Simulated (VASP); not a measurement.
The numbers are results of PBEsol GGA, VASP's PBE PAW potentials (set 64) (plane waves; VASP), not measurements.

VASP ran on this input.

### KPOINTS
```
k-points along high-symmetry lines
10
Line-mode
Reciprocal
  0.000000   0.000000   0.000000 ! GAMMA
  0.500000  -0.000000   0.000000 ! M

  0.500000  -0.000000   0.000000 ! M
  0.333333   0.333333   0.000000 ! K

  0.333333   0.333333   0.000000 ! K
  0.000000   0.000000   0.000000 ! GAMMA

  0.000000   0.000000   0.000000 ! GAMMA
  0.000000   0.000000   0.500000 ! A

  0.000000   0.000000   0.500000 ! A
  0.500000  -0.000000   0.500000 ! L

  0.500000  -0.000000   0.500000 ! L
  0.333333   0.333333   0.500000 ! H

  0.333333   0.333333   0.500000 ! H
  0.000000   0.000000   0.500000 ! A

  0.500000  -0.000000   0.500000 ! L
  0.500000  -0.000000   0.000000 ! M

  0.333333   0.333333   0.500000 ! H
  0.333333   0.333333   0.000000 ! K
```

INCAR:
```
SYSTEM = ZrS2
PREC = Accurate
ENCUT = 520
EDIFF = 1E-7
NELM = 100
ALGO = Normal
LREAL = .FALSE.
LASPH = .TRUE.
ISMEAR = 0
SIGMA = 0.05
GGA = PS
LMAXMIX = 4
LWAVE = .FALSE.
LCHARG = .FALSE.
LORBIT = 11
ICHARG = 11
```

File POSCAR:
```
ZrS2
1
    1.8149981105    -3.1436689646     0.0000000000
    1.8149981105     3.1436689646    -0.0000000000
   -0.0000000000     0.0000000000     5.8723280349
Zr S
1 2
Direct
  0.0000000000   0.0000000000   0.0000000000
  0.3333330000   0.6666670000   0.2473376072
  0.6666670000   0.3333330000   0.7526623928
```

POTCAR, in this order: Zr_sv S (PBE.64 set). Program: vasp_std. Read from the step before: CHGCAR.

The run wrote:

File OSZICAR:
```
       N       E                     dE             d eps       ncg     rms          rms(c)
DAV:   1     0.172008983001E+03    0.17201E+03   -0.12498E+04  2888   0.140E+03
DAV:   2    -0.119729766659E+02   -0.18398E+03   -0.18211E+03  3808   0.319E+02
DAV:   3    -0.217849123334E+02   -0.98119E+01   -0.96875E+01  5136   0.656E+01
DAV:   4    -0.219679943326E+02   -0.18308E+00   -0.18304E+00  3808   0.858E+00
DAV:   5    -0.219741706415E+02   -0.61763E-02   -0.61761E-02  4752   0.117E+00
DAV:   6    -0.219742310859E+02   -0.60444E-04   -0.60443E-04  3824   0.149E-01
DAV:   7    -0.219742334430E+02   -0.23571E-05   -0.23571E-05  4672   0.192E-02
DAV:   8    -0.219742334702E+02   -0.27163E-07   -0.27157E-07  3880   0.267E-03
   1 F= -.21974233E+02 E0= -.21974233E+02  d E =-.284443E-16
```

### OUTCAR
```
 val. band max:        4.7616015921   @ k =   0.0370   0.0370   0.0000

 cond. band min:       5.5253552929   @ k =   0.5000   0.0000   0.5000



 k-point     1 :       0.0000    0.0000    0.0000
  band No.  band energies     occupation
      1     -44.0580      2.00000
      2     -22.1784      2.00000
      3     -22.0073      2.00000
      4     -22.0073      2.00000
      5      -8.0577      2.00000
      6      -6.5018      2.00000
      7       0.1380      2.00000
      8       1.9168      2.00000
      9       1.9168      2.00000
     10       4.6768      2.00000
     11       4.6768      2.00000
     12       4.7449      2.00000
     13       6.2772      0.00000
     14       6.2772      0.00000
     15       6.9974      0.00000
     16       9.6867      0.00000

 k-point     2 :       0.0556    0.0000    0.0000
  band No.  band energies     occupation
      1     -44.0573      2.00000
      2     -22.1764      2.00000
      3     -22.0166      2.00000
      4     -22.0093      2.00000
      5      -8.0233      2.00000
      6      -6.5106      2.00000
      7       0.1840      2.00000
      8       1.8766      2.00000
      9       1.9378      2.00000
     10       4.4268      2.00000
     11       4.5654      2.00000
     12       4.7585      2.00000
     13       6.3293      0.00000
     14       6.4036      0.00000
     15       7.0309      0.00000
     16       9.5203      0.00000

 k-point     3 :       0.1111    0.0000    0.0000
  band No.  band energies     occupation
      1     -44.0554      2.00000
      2     -22.1706      2.00000
      3     -22.0434      2.00000
      4     -22.0150      2.00000
      5      -7.9232      2.00000
      6      -6.5356      2.00000
      7       0.3186      2.00000
      8       1.7776      2.00000
      9       1.9965      2.00000
     10       3.8481      2.00000
     11       4.3155      2.00000
     12       4.7585      2.00000
     13       6.3549      0.00000
     14       6.6931      0.00000
...
```

The density is held fixed in this step, so its total energy and stress have no physical meaning. Without a dispersion term in the relaxation, distances and binding between the weakly bound layers, chains or molecules are unreliable, and so is what depends on them.

The compound is ZrS2 in the 1T layered structure. It was relaxed first.
